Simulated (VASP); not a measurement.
Method: LDA (Ceperley-Alder, Perdew-Zunger), VASP's LDA PAW potentials (set 64) (plane waves; VASP).

Input for VASP

### POSCAR
```
V3Si
1
    4.6011871184     0.0000000000    -0.0000000000
   -0.0000000000     4.6011871184    -0.0000000000
    0.0000000000    -0.0000000000     4.6011871184
V Si
6 2
Direct
  0.2500000000   0.0000000000   0.5000000000
  0.5000000000   0.2500000000   0.0000000000
  0.5000000000   0.7500000000   0.0000000000
  0.7500000000   0.0000000000   0.5000000000
  0.0000000000   0.5000000000   0.7500000000
  0.0000000000   0.5000000000   0.2500000000
  0.5000000000   0.5000000000   0.5000000000
  0.0000000000   0.0000000000   0.0000000000
```

### INCAR
```
# general
SYSTEM   =  V3Si
PREC     =  Accurate
ENCUT    =  400
LREAL    =  .False.
LASPH    =  .True.

# electronic loop
EDIFF    =  1E-7
NELM     =  100
ALGO     =  Normal
LMAXMIX  =  4

# smearing
ISMEAR   =  -5

# ions
ISIF     =  2

# output
LWAVE    =  .False.
LCHARG   =  .True.
LORBIT   =  11
NEDOS    =  601

# other
LEFG     =  .True.
```

File KPOINTS:
```
Automatic
0
Gamma
 8 8 8
```

POTCAR, in this order: V_sv Si (LDA.64 set). Program: vasp_std.

The resulting files:

OUTCAR:
```
 ion  position               nearest neighbor table
   1  0.250  0.000  0.500-   4 2.30   4 2.30   8 2.57   8 2.57   7 2.57   7 2.57   2 2.82   2 2.82
                             3 2.82   5 2.82   5 2.82   6 2.82   6 2.82   3 2.82
   2  0.500  0.250  0.000-   3 2.30   3 2.30   8 2.57   7 2.57   7 2.57   8 2.57   4 2.82   1 2.82
                             4 2.82   5 2.82   6 2.82   5 2.82   6 2.82   1 2.82
   3  0.500  0.750  0.000-   2 2.30   2 2.30   8 2.57   7 2.57   7 2.57   8 2.57   4 2.82   1 2.82
                             4 2.82   5 2.82   6 2.82   5 2.82   6 2.82   1 2.82
   4  0.750  0.000  0.500-   1 2.30   1 2.30   8 2.57   8 2.57   7 2.57   7 2.57   3 2.82   2 2.82
                             3 2.82   5 2.82   5 2.82   6 2.82   6 2.82   2 2.82
   5  0.000  0.500  0.750-   6 2.30   6 2.30   8 2.57   7 2.57   8 2.57   7 2.57   3 2.82   4 2.82
                             1 2.82   4 2.82   1 2.82   2 2.82   3 2.82   2 2.82
   6  0.000  0.500  0.250-   5 2.30   5 2.30   8 2.57   7 2.57   8 2.57   7 2.57   3 2.82   4 2.82
                             1 2.82   4 2.82   1 2.82   2 2.82   3 2.82   2 2.82
   7  0.500  0.500  0.500-   1 2.57   2 2.57   3 2.57   4 2.57   5 2.57   6 2.57   2 2.57   3 2.57
                             1 2.57   4 2.57   5 2.57   6 2.57
   8  0.000  0.000  0.000-   1 2.57   2 2.57   3 2.57   4 2.57   5 2.57   6 2.57   1 2.57   4 2.57
                             5 2.57   6 2.57   2 2.57   3 2.57
  LATTYP: Found a simple cubic cell.
 ALAT       =     4.6011871184
 Subroutine PRICEL returns:
 Original cell was already a primitive cell.
 Subroutine GETGRP returns: Found 48 space group operations
The static configuration has the point symmetry T_h .
 The point group associated with its full space group is O_h .
The dynamic configuration has the point symmetry T_h .
...
```

### OSZICAR
```
       N       E                     dE             d eps       ncg     rms          rms(c)
DAV:   1     0.119048168319E+04    0.11905E+04   -0.43935E+04  3650   0.160E+03
DAV:   2    -0.554741309434E+01   -0.11960E+04   -0.11770E+04  3594   0.591E+02
DAV:   3    -0.827131441039E+02   -0.77166E+02   -0.75203E+02  4621   0.156E+02
DAV:   4    -0.850709241213E+02   -0.23578E+01   -0.23161E+01  4452   0.258E+01
DAV:   5    -0.851147409288E+02   -0.43817E-01   -0.43447E-01  4364   0.354E+00    0.558E+01
DAV:   6    -0.761725323565E+02    0.89422E+01   -0.70128E+01  4065   0.504E+01    0.754E+00
DAV:   7    -0.758095225743E+02    0.36301E+00   -0.31086E+00  4107   0.112E+01    0.726E+00
DAV:   8    -0.757122946709E+02    0.97228E-01   -0.36472E-01  4126   0.215E+00    0.656E-01
DAV:   9    -0.757083585247E+02    0.39361E-02   -0.20634E-02  4532   0.571E-01    0.489E-01
DAV:  10    -0.757075450100E+02    0.81351E-03   -0.28588E-03  4217   0.356E-01    0.152E-01
DAV:  11    -0.757075577959E+02   -0.12786E-04   -0.19443E-04  4716   0.690E-02    0.425E-02
DAV:  12    -0.757075528359E+02    0.49600E-05   -0.46894E-06  4178   0.141E-02    0.167E-02
DAV:  13    -0.757075541258E+02   -0.12899E-05   -0.40705E-07  3436   0.430E-03    0.379E-03
DAV:  14    -0.757075535448E+02    0.58106E-06   -0.15177E-07  2728   0.178E-03    0.385E-04
DAV:  15    -0.757075535757E+02   -0.30890E-07   -0.15083E-08  2371   0.918E-04
   1 F= -.75707554E+02 E0= -.75707554E+02  d E =0.000000E+00
```

OUTCAR:
```
------------------------ aborting loop because EDIFF is reached ----------------------------------------
  FORCE on cell =-STRESS in cart. coord.  units (eV):
  Direction    XX          YY          ZZ          XY          YZ          ZX
  --------------------------------------------------------------------------------------
  Total        0.0289589      0.0289589      0.0289589     -0.0000000     -0.0000000     -0.0000000
  in kB        0.4763021      0.4763021      0.4763021     -0.0000000     -0.0000000     -0.0000000
  external PRESSURE =       0.4763021 kB  Pullay stress =       0.0000000 kB
  volume of cell :       97.41
      direct lattice vectors                 reciprocal lattice vectors
     4.601187118  0.000000000  0.000000000     0.217335217  0.000000000  0.000000000
     0.000000000  4.601187118  0.000000000     0.000000000  0.217335217  0.000000000
     0.000000000  0.000000000  4.601187118     0.000000000  0.000000000  0.217335217
  FREE ENERGIE OF THE ION-ELECTRON SYSTEM (eV)
  ---------------------------------------------------
  free  energy   TOTEN  =       -75.7075535757 eV

  energy  without entropy=      -75.7075535757  energy(sigma->0) =      -75.70755358

 total charge

# of ion       s       p       d       tot
------------------------------------------
    1        2.321   6.257   3.264  11.842
    2        2.321   6.257   3.264  11.842
    3        2.321   6.257   3.264  11.842
    4        2.321   6.257   3.264  11.842
    5        2.321   6.257   3.264  11.842
    6        2.321   6.257   3.264  11.842
    7        0.741   0.999   0.000   1.739
    8        0.741   0.999   0.000   1.739
--------------------------------------------------
tot         15.405  39.540  19.584  74.530

 Electric field gradients after diagonalization (V/A^2)
 (convention: |V_zz| > |V_xx| > |V_yy|)
----------------------------------------------------------------------
 ion       V_xx      V_yy      V_zz     asymmetry (V_yy - V_xx)/ V_zz
----------------------------------------------------------------------
   1     -22.287   -22.287    44.574       0.000
   2     -22.287   -22.287    44.574       0.000
   3     -22.287   -22.287    44.574       0.000
   4     -22.287   -22.287    44.574       0.000
   5     -22.287   -22.287    44.574       0.000
   6     -22.287   -22.287    44.574       0.000
   7      -0.000     0.000    -0.000      -0.103
   8      -0.000     0.000    -0.000      -0.338
```
(Selected blocks of OUTCAR.)

For a metal the tetrahedron method with Blöchl corrections gives inexact stress and forces.

The compound is V3Si in the A15 structure. It was relaxed first, which changed the volume by -7 %. The run is not spin-polarised, so no magnetic state was tried.
